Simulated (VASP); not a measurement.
OSZICAR of a VASP run on GaSb (zinc blende):

File OSZICAR:
```
       N       E                     dE             d eps       ncg     rms          rms(c)
DAV:   1     0.782912084406E+02    0.78291E+02   -0.86171E+03   754   0.167E+03
DAV:   2    -0.155358632553E+01   -0.79845E+02   -0.77761E+02   804   0.311E+02
DAV:   3    -0.725771350265E+01   -0.57041E+01   -0.56812E+01   959   0.727E+01
DAV:   4    -0.735163811674E+01   -0.93925E-01   -0.93904E-01   851   0.104E+01
DAV:   5    -0.735396791959E+01   -0.23298E-02   -0.23297E-02   990   0.145E+00    0.337E+00
DAV:   6    -0.730612937337E+01    0.47839E-01   -0.73127E-02  1083   0.493E+00    0.204E+00
DAV:   7    -0.729090487459E+01    0.15224E-01   -0.49156E-02   879   0.210E+00    0.350E-01
DAV:   8    -0.729183763649E+01   -0.93276E-03   -0.49726E-03   925   0.102E+00    0.888E-02
DAV:   9    -0.729231753050E+01   -0.47989E-03   -0.79652E-04   842   0.245E-01    0.392E-02
DAV:  10    -0.729233008734E+01   -0.12557E-04   -0.34931E-05   931   0.464E-02    0.102E-02
DAV:  11    -0.729235551935E+01   -0.25432E-04   -0.38146E-05   829   0.484E-02    0.402E-03
DAV:  12    -0.729235618422E+01   -0.66487E-06   -0.10805E-06   695   0.108E-02
   1 F= -.38667149E+01 E0= -.38667149E+01  d E =-.386671E+01
       N       E                     dE             d eps       ncg     rms          rms(c)
DAV:   1    -0.954933427706E+01   -0.22570E+01   -0.31525E+01   979   0.947E+01    0.992E+00
DAV:   2    -0.737157401560E+01    0.21778E+01   -0.61489E+00   964   0.864E+01    0.392E+00
DAV:   3    -0.696418257974E+01    0.40739E+00   -0.28783E-01  1011   0.634E+00    0.150E+00
DAV:   4    -0.688360908070E+01    0.80573E-01   -0.45354E-02  1020   0.199E+00    0.338E-01
DAV:   5    -0.688075278725E+01    0.28563E-02   -0.44504E-03   833   0.657E-01    0.130E-01
DAV:   6    -0.688023116451E+01    0.52162E-03   -0.35641E-04   965   0.222E-01    0.135E-02
DAV:   7    -0.688023914512E+01   -0.79806E-05   -0.29978E-05   844   0.797E-02    0.526E-03
DAV:   8    -0.688024419723E+01   -0.50521E-05   -0.62725E-06   840   0.248E-02    0.128E-03
DAV:   9    -0.688024431713E+01   -0.11990E-06   -0.47224E-07   577   0.110E-02
   2 F= -.38649505E+01 E0= -.38649505E+01  d E =0.176443E-02
       N       E                     dE             d eps       ncg     rms          rms(c)
DAV:   1    -0.774555890969E+01   -0.86531E+00   -0.87181E+00   999   0.625E+01    0.442E+00
DAV:   2    -0.727506336556E+01    0.47050E+00   -0.80257E-01   934   0.182E+01    0.211E+00
DAV:   3    -0.715015955981E+01    0.12490E+00   -0.18065E-01   994   0.833E+00    0.391E-01
DAV:   4    -0.713793833379E+01    0.12221E-01   -0.20353E-02   899   0.261E+00    0.141E-01
DAV:   5    -0.713725873554E+01    0.67960E-03   -0.15100E-03   894   0.667E-01    0.595E-02
DAV:   6    -0.713710878872E+01    0.14995E-03   -0.46504E-04   889   0.441E-01    0.186E-02
DAV:   7    -0.713710494290E+01    0.38458E-05   -0.78090E-05   954   0.179E-01    0.657E-03
DAV:   8    -0.713710597451E+01   -0.10316E-05   -0.10099E-05   878   0.435E-02    0.108E-03
DAV:   9    -0.713710616581E+01   -0.19130E-06   -0.41742E-07   467   0.705E-03
   3 F= -.39237325E+01 E0= -.39237325E+01  d E =-.570176E-01
```

### Question
Which electronic solver shows in the log?

### Answer
It is blocked Davidson (ALGO = Normal, or the opening steps of other solvers). The INCAR had ALGO = Normal.

### Question
Can the final energy be trusted as converged?

### Answer
The run converged. It stopped with EDIFF = 1E-6, NELM = 100, NSW = 40 and EDIFFG = -0.02 after 3 ionic steps (PBE GGA, plane waves, VASP's PBE PAW potentials (set 64)). Energy and stress use the plane-wave basis of the starting cell.

The compound is GaSb in the zinc blende structure. This run relaxes it under an external pressure of 10 GPa. Symmetry was kept, so distortions that lower it aren't found.
